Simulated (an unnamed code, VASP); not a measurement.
# ZrN: VASP beside the unnamed code, part 2 of 2

Wanted: the spread between two codes on one cell, functional and k mesh. The cell is generated by rule, not measured, and may not be a known phase. The cell is taken from a series of runs on this material, whose earlier steps may have relaxed, scaled, displaced or heated it; both programs get it as it stands.

VASP 6.6.1 and the unnamed code.

So far: The starting structure; VASP: zone-centre phonons, LDA.

### 3. The unnamed code: zone-centre phonons, LDA

Level of this step: the unnamed code beside VASP: Kohn-Sham DFT, plane waves, LDA (unnamed code).

The unnamed code runs on its PAW soft_1 files.

The same cell, functional (in two slightly different forms), mesh and smearing now go to the unnamed code, which takes its cutoff from its data sets.

input.yaml reads:

```yaml
crystal:
  lattice:
    - [4.525226487, 0.0, 0.0]
    - [0.0, 4.525226487, 0.0]
    - [0.0, 0.0, 4.525226487]
  atoms:
    - { symbol: "N", position: [0.5, 0.5, 0.5] }
    - { symbol: "N", position: [0.0, 0.0, 0.5] }
    - { symbol: "N", position: [0.0, 0.5, 0.0] }
    - { symbol: "N", position: [0.5, 0.0, 0.0] }
    - { symbol: Zr, position: [0.0, 0.0, 0.0] }
    - { symbol: Zr, position: [0.5, 0.5, 0.0] }
    - { symbol: Zr, position: [0.5, 0.0, 0.5] }
    - { symbol: Zr, position: [0.0, 0.5, 0.5] }
kpoints:
  mp_grid: { grid: [10, 10, 10] }
hamiltonian:
  xc: lda
  pseudopotentials: { kind: paw, paw: { folder: soft_1 }, xc_functional: pbe }
scf:
  occupations: { method: methfessel_paxton, width: 0.2 }
output:
  eigenvalues: true
phonons:
  method: dfpt
```

Started as:

```sh
> dft run input.yaml --threads 4 --pin off --max-ram 16384MiB --backend cpu --events-out ev --progress --plain --runs-dir out
```

Numbers of over 12 decimals in the logs are rounded to 6 here.

What it wrote:

```text
Engine: dft, aarch64-unknown-linux-gnu
Pseudopotentials: kind: paw
Pseudopotential: N, paw, valence charge 5, recommended cutoff 420 eV (normal), soft_1/N.paw
Pseudopotential: Zr, paw, valence charge 12, recommended cutoff 420 eV (normal), soft_1/Zr.paw
Functional definition: SPW92
  exchange = slater_x
  correlation = pw_c
Crystal: 8 atoms, lattice volume = 92.666 Å³
Basis set: ecut = 420 eV, 1839 PW (Γ), exchange–correlation on 64×64×64 points (8 copies of the dense FFT grid, shifted against one another)
Bands: 42, of which v1, the nominal top of the filled ones, is band 34 counted from 1 (33 counted from 0)
Symmetry: 192 space group operations
k-points: 126 of 1000 (irreducible under 8 space group operations, time reversal used)
Non-local potential: N, projectors of the file, l = 0: 2, l = 1: 2, l = 2: 1
Non-local potential: Zr, projectors of the file, l = 0: 3, l = 1: 2, l = 2: 2, l = 3: 1
PAW form: soft (Blöchl's): semilocal exchange-correlation on the pseudo side does not see the compensation charge
PAW frozen core: N, regenerated for the run's functional, and the local potential with it (the file was generated under x = pbe(κ = 0.804, μ = 0.219515), c = pbe(β = 0.066725))
PAW frozen core: Zr, regenerated for the run's functional, and the local potential with it (the file was generated under x = pbe(κ = 0.804, μ = 0.219515), c = pbe(β = 0.066725))
PAW one-centre angular grid: N, 110 points (default); XC on 64 Gauss nodes
PAW one-centre angular grid: Zr, 590 points (default); XC on 64 Gauss nodes
Initial density: superposition of atomic densities (chi_scale 0.1, normalization cell, long waves kept (reshape's long-wave potential 0.00 eV rms))
Initial wavefunctions: pseudopotential atomic-orbital guess
Functional: x = slater, c = lda
SCF iter   1: F=—  HF=-17821.849909 eV  |F-HF|=—  |Δ(HF+E_count)|=         —  Δρ=4.25e-2  dr2=2.03e0  ethr=3.10e-3  ⟨swp⟩=4.5  Hψ=19434  notcnv=0
preconditioner: auto → Kerker (q_TF=auto, 2.591 Å⁻¹)  [metal: Δε(μ)=0.043 eV  Ē_g=17.484 eV  σ=0.200 eV  W_gap=0.18  n_scr=26 (ndim 8)  ℏωp=29.9 eV  f_vac=0.000  D(μ)=3.12/eV (n_scr^D=26)]
SCF iter   2: F=—  HF=-17821.476959 eV  |F-HF|=—  |Δ(HF+E_count)|=   3.73e-1  S|Δr|=    0.00e0  Δρ=2.39e-2  dr2=2.64e-1  ethr=2.99e-3  ⟨swp⟩=2.0  Hψ=8722  notcnv=0  defer=202
SCF iter   3: F=—  HF=-17821.440756 eV  |F-HF|=—  |Δ(HF+E_count)|=   3.62e-2  S|Δr|=    0.00e0  Δρ=1.04e-2  dr2=6.53e-2  ethr=3.88e-4  ⟨swp⟩=1.0  Hψ=5031  notcnv=0  defer=202
SCF iter   4: F=—  HF=-17821.429007 eV  |F-HF|=—  |Δ(HF+E_count)|=   1.17e-2  S|Δr|=    0.00e0  Δρ=1.15e-3  dr2=8.02e-4  ethr=9.61e-5  ⟨swp⟩=2.3  Hψ=6667  notcnv=0  defer=202
SCF iter   5: F=—  HF=-17821.429003 eV  |F-HF|=—  |Δ(HF+E_count)|=   4.05e-6  S|Δr|=    0.00e0  Δρ=2.36e-4  dr2=3.79e-5  ethr=1.18e-6  ⟨swp⟩=2.3  Hψ=9075  notcnv=0  defer=202
SCF iter   6: F=—  HF=-17821.428996 eV  |F-HF|=—  |Δ(HF+E_count)|=   7.10e-6  S|Δr|=    0.00e0  Δρ=4.31e-5  dr2=1.84e-6  ethr=5.57e-8  ⟨swp⟩=2.0  Hψ=7406  notcnv=0  defer=202
SCF iter   7: F=—  HF=-17821.428995 eV  |F-HF|=—  |Δ(HF+E_count)|=   2.71e-7  S|Δr|=    0.00e0  Δρ=7.93e-6  dr2=5.90e-8  ethr=2.70e-9  ⟨swp⟩=2.2  Hψ=8185  notcnv=0  defer=196
SCF iter   8: F=—  HF=-17821.428995 eV  |F-HF|=—  |Δ(HF+E_count)|=   8.60e-9  S|Δr|=    0.00e0  Δρ=1.14e-6  dr2=7.86e-10  ethr=8.67e-11  ⟨swp⟩=2.2  Hψ=9366  notcnv=0  defer=196
SCF iter   9: F=-17821.428995 eV  HF=-17821.428995 eV  |F-HF|=0.00e0  |Δ(HF+E_count)|=  4.37e-11  S|Δr|=    0.00e0  Δρ=4.36e-8  dr2=1.11e-12  ethr=1.00e-12  ⟨swp⟩=9.0  Hψ=29936  notcnv=0
SCF 1 converged in 9 iterations: F = -17821.428995 eV  dr2 = 1.11e-12
  greatest PAW one-centre occupation: 0.994 electrons in one spin orbital (limit 2), on the Zr atom at site 7 (counted from 0), in its partial waves of l = 0
DFPT response loops at Γ: preconditioner auto → Kerker (q_TF=auto, 2.591 Å⁻¹) (partly filled bands, converged f_vac=0.000); β = 1.00, the filter's whole step (`scf.mixing.beta` (0.50) is not read by the response loops under this deck's `scf.mixing.preconditioner`; to damp them name `kerker` or `kerker_dos`, under which they read `scf.mixing.beta`, and type it under 1.00, their step now; both keys bind the ground state too); Broyden in place of MSR1
SCF converged after 9 iterations
Stability not checked: this state was not tested for a lower state beside it, because cold or Methfessel-Paxton smearing, or corrected tetrahedra, fill the levels in a way that the test cannot read (fill_not_monotonic; see scf.lower_state_search)
Free energy (F): -17821.428995 eV
Harris-Foulkes:  -17821.428995 eV  (|F-HF|=0.00e0)
Internal energy: -17821.422339 eV  (E = F + TS)
E sigma→0 (E₀):  -17821.427331 eV
Entropy (-TS):   -0.006656 eV (-0.832 meV/atom)
Fermi energy:    18.116225 eV
Step filling:    the computed levels leave a gap of 0.0000 eV = 0.0 smearing widths at the electron count; against every level under it full and every level over it empty, smearing changes F+E_penalty+E_count by -5.766 meV and its σ→0 estimate by -4.102 meV
--- Per-component energies (eV) ---
  E_band       = -71.555505
  E_kinetic    = 1799.422498
  E_local      = -2278.639307  (includes V_loc(G=0)·N_el)
  E_nonlocal   = 455.300955
  E_hartree    = 735.035242
  E_xc         = -861.294725
  E_vxc        = -1044.970638  (∫ρ·V_xc dr)
  E_paw        = -11909.602074  (= ΣΔE_a)
  E_vpaw       = -472.742522  (= ΣTr[D̂ρ^β])
  E_aug_tail   = 0.003036  (compensation charges beyond the density's cutoff)
  E_ewald      = -5763.449740
  E_core_change = 1.801777  (= ΣΔE_core)
  E_smearing   = -0.006656  (= −TS)
  E_closure    = 0.000000  (closes the sum)
  Σ components = -17821.428995   (vs F -17821.428995, Δ=0.00e0)
--- Band table (eV; the first three rows and the last of 126) ---
  k-point 0: bands = [... 30 lower, 14.9153, 14.9153, 15.3787, 15.3787, 15.3787, 17.6206, 17.6206, 17.6206, ... 4 higher]
  k-point 1: bands = [... 30 lower, 14.8984, 15.2658, 15.2658, 15.3725, 15.3725, 17.4946, 17.8575, 17.8575, ... 4 higher]
  k-point 2: bands = [... 30 lower, 14.8160, 15.0353, 15.0353, 16.1432, 16.1432, 17.1555, 18.4502, 18.4502, ... 4 higher]
  k-point 125: bands = [... 30 lower, 12.1815, 12.1815, 21.2585, 21.2585, 21.2585, 21.2585, 21.3340, 21.3340, ... 4 higher]
--- Phonons (Γ-DFPT): 2 representative perturbations + reference, on 126 of 1000 k-points (Σ response iterations 6) ---
  k mesh reduced under 8 symmetry operations, with k and −k counted as one. Each operation leaves every solved perturbation unchanged. A smaller set is not used because it would not reduce the number of displacements times k-points to solve
  ASR residual: 2.491e-5 → 0.000e0 eV/Å²; symmetrization residual: 1.337e-6 eV/Å²
  ASR residual per site (eV/Å²): 9.74e-6 9.74e-6 9.74e-6 9.74e-6 2.49e-5 2.49e-5 2.49e-5 2.49e-5
  Γ frequencies (cm⁻¹): 0.00 0.00 0.00 206.97 206.97 206.97 206.97 206.97 206.97 244.69 244.69 244.69 482.48 482.48 482.48 500.48 500.48 500.48 500.48 500.48 500.48 509.98 509.98 509.98
  non-analytic LO–TO correction: not included (Born effective charges unavailable; polar crystals: no LO–TO splitting at Γ)
```

Wall time 47 s (4 threads of Arm Neoverse V1, shared host); peak memory 1.7 GiB.

Reading the cycles: dr2 is the Hartree energy of the density residual (eV), the measure of convergence; HF is the Harris–Foulkes estimate of the energy, which meets the free energy F at convergence.

### 4. Comparison

Known differences besides the potentials themselves: the two LDA forms differ slightly; the cutoff is 420 eV in the unnamed code and 600 eV in VASP; VASP's log shows a relativistic correction to its local exchange, the unnamed code's none. Total energies have different zeros and are not compared.

The two programs side by side:

| quantity | unnamed code | VASP | difference |
| --- | --- | --- | --- |
| optical mode 1 to 6 (cm⁻¹) | 207.0 | 207.3 | -0.16 % |
| optical mode 7 to 9 (cm⁻¹) | 244.7 | 245.1 | -0.18 % |
| optical mode 10 to 12 (cm⁻¹) | 482.5 | 485.6 | -0.65 % |
| optical mode 13 to 18 (cm⁻¹) | 500.5 | 503.4 | -0.58 % |
| optical mode 19 to 21 (cm⁻¹) | 510.0 | 513.9 | -0.76 % |

Modes are paired by rising frequency, not by their patterns, so a pair may set unlike modes beside each other; they are those without the splitting of longitudinal modes.

### 5. Results

| Property | Result |
| --- | --- |
| r.m.s. difference of the optical zone-centre modes, each program's sorted by frequency (zone-centre phonons, LDA) | 2.5 cm⁻¹ |
| difference in optical mode 19 to 21 (zone-centre phonons, LDA) | -0.8 % |

What this shows: The r.m.s. difference of the optical zone-centre modes, each program's sorted by frequency is 2.5 cm⁻¹ (zone-centre phonons, LDA). Among the rows given in per cent, the largest difference of the zone-centre phonons, LDA pair is in optical mode 19 to 21, -0.8 %. Such differences can come from data sets, numerical settings and the points named under the comparisons, not from the functional's error against experiment.

[Lines on the potential files, build, host, timing and source positions are cut from VASP's logs without a mark.]

[Logs are printed without paths, hosts, clocks, repeated set-up lines and the standing remarks that a program may print on its own settings, such as how far it seeks lower states.]

[Hosts, paths, dates, database ids (printed as entryN), source tags and the programs' standing remarks are cut or masked in the printed files.]

[VASP runs that did not converge can be left out without a line of their own.]
